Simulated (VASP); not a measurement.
VASP runs on CdF$_{2}$ (space group Fm-3m) share one base input (HSE06 screened hybrid, plane waves, VASP's PBE PAW potentials (set 64)) and change the settings named in each case.

### INCAR
```
AEXX=0.25
ALGO=Normal
EDIFF=1E-6
ENCUT=400
GGA=PE
HFSCREEN=0.2
ISIF=2
ISMEAR=0
ISYM=3
LASPH=.True.
LCHARG=.False.
LHFCALC=.True.
LMAXMIX=4
LREAL=.False.
LWAVE=.False.
NELM=100
PREC=Accurate
PRECFOCK=Fast
SIGMA=0.01
SYSTEM=CdF2
```

### KPOINTS
```
Automatic mesh
0
Gamma
5 5 5
0 0 0
```

### POSCAR
```
CdF2
1.0
  0.0000000000   2.6400280000   2.6400280000
  2.6400280000   0.0000000000   2.6400280000
  2.6400280000   2.6400280000   0.0000000000
Cd F
1 2
Cart
  0.0000000000   0.0000000000   0.0000000000
  1.3200140000   1.3200140000   1.3200140000
  3.9600420000   3.9600420000   3.9600420000
```

POTCAR, in this order: Cd F (PBE.64 set). Program: vasp_std.

```
change                                                                           E(σ→0) (eV/atom)  pressure (GPa)
-------------------------------------------------------------------------------  ----------------  --------------
base run                                                                                  -4.7812            1.18
AEXX removed, HFSCREEN removed, ISYM removed, LHFCALC removed, PRECFOCK removed           -3.5786            4.48
HFRCUT = -1, HFSCREEN removed                                                             -5.0146               …
KPOINTS 2×2×2 Γ-centred mesh                                                              -4.7973            0.44
KPOINTS 3×3×3 Γ-centred mesh                                                              -4.7865            1.38
KPOINTS 4×4×4 Γ-centred mesh                                                              -4.7794            1.03
KPOINTS 6×6×6 Γ-centred mesh                                                              -4.7823            1.26
ENCUT = 280                                                                               -4.8981          -84.14
ENCUT = 460                                                                               -4.7682            9.37
KPOINTS 5×5×5 Γ-centred mesh shifted by (0.5, 0.5, 0.5)                                   -4.7805            1.12
EDIFF = 1E-03                                                                             -4.7812            1.20
```

Some entries are withheld; supply them.

- HFRCUT = -1, HFSCREEN removed, pressure (GPa): 0.90

Energies of different potentials or functionals have different zeros.  The base run's pressure lies -8.19 GPa from that at 460 eV (Pulay error).

Left out are runs that ran out of time, are held back, or changed the cell or the kind of run, fixed moments of cells without a moment, rows past the twelfth, gaps on odd meshes, pressures of charged cells and columns that move by less than the noise.

The structure comes from a computed database's CdF2 entry; how it stands against other phases isn't given here. The cell was not relaxed at this level, its lattice was scaled by up to 2.5 %.
